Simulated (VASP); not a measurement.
VASP input:

### POSCAR
```
NbIr3
1
    3.9044427905     0.0000000000    -0.0000000000
    0.0000000000     3.9044427905     0.0000000000
   -0.0000000000    -0.0000000000     3.9044427905
Nb Ir
1 3
Direct
  0.0000000000   0.0000000000   0.0000000000
  0.5000000000   0.5000000000   0.0000000000
  0.0000000000   0.5000000000   0.5000000000
  0.5000000000   0.0000000000   0.5000000000
```

**KPOINTS**
```
Regular mesh
0
G
8 8 8
```

**INCAR**
```
PREC = Accurate
ALGO = Normal
LMIXTAU = .TRUE.
LWAVE = .FALSE.
METAGGA = R2SCAN
ISMEAR = 1
IBRION = 2   ! conjugate gradients
EDIFF = 1E-7
EDIFFG = -0.01
ENCUT = 480
SYSTEM = NbIr3
LREAL = .FALSE.   ! projection in real space or not
NELM = 100   ! most electronic steps
NSW = 40
ISIF = 3
LCHARG = .FALSE.
LMAXMIX = 6
PSTRESS = 20
LASPH = .TRUE.
SIGMA = 0.1   ! width (eV)
```

POTCAR, in this order: Nb_sv Ir (PBE.64 set). Program: vasp_std.

Problem. Translate this r2SCAN calculation to the unnamed code.

Solution. One equivalent input (not run):
Unnamed-code input:
```yaml
crystal:
  lattice:
    - [3.9044428, 0.0000000, 0.0000000]
    - [0.0000000, 3.9044428, 0.0000000]
    - [0.0000000, 0.0000000, 3.9044428]
  atoms:
    - { symbol: Nb, position: [0.0000000, 0.0000000, 0.0000000] }
    - { symbol: Ir, position: [0.5000000, 0.5000000, 0.0000000] }
    - { symbol: Ir, position: [0.0000000, 0.5000000, 0.5000000] }
    - { symbol: Ir, position: [0.5000000, 0.0000000, 0.5000000] }
kpoints:
  mp_grid: { grid: [8, 8, 8] }
hamiltonian:
  xc: r2scan
  pseudopotentials: { kind: paw }
scf:
  occupations: { method: methfessel_paxton, width: 0.1 }
  max_iter: 100
relax:
  max_steps: 40
  f_tol: 0.01
  cell: { p_target: 2 }
output: { forces: true, stress: true, eigenvalues: true }
```
Limits of the translation: each code has its own PAW files, so the cut-off isn't converted (ENCUT is set for VASP's; basis.ecutwfc is left out, and the unnamed code then takes the one that its files recommend); the unnamed code stops its SCF on the density residual and VASP on the energy change (EDIFF).

The structure comes from a computed database's NbIr3 entry (Pm-3m); how it stands against other phases isn't given here. This run relaxes it under an external pressure of 2 GPa. Symmetry was kept, so distortions that lower it aren't found.
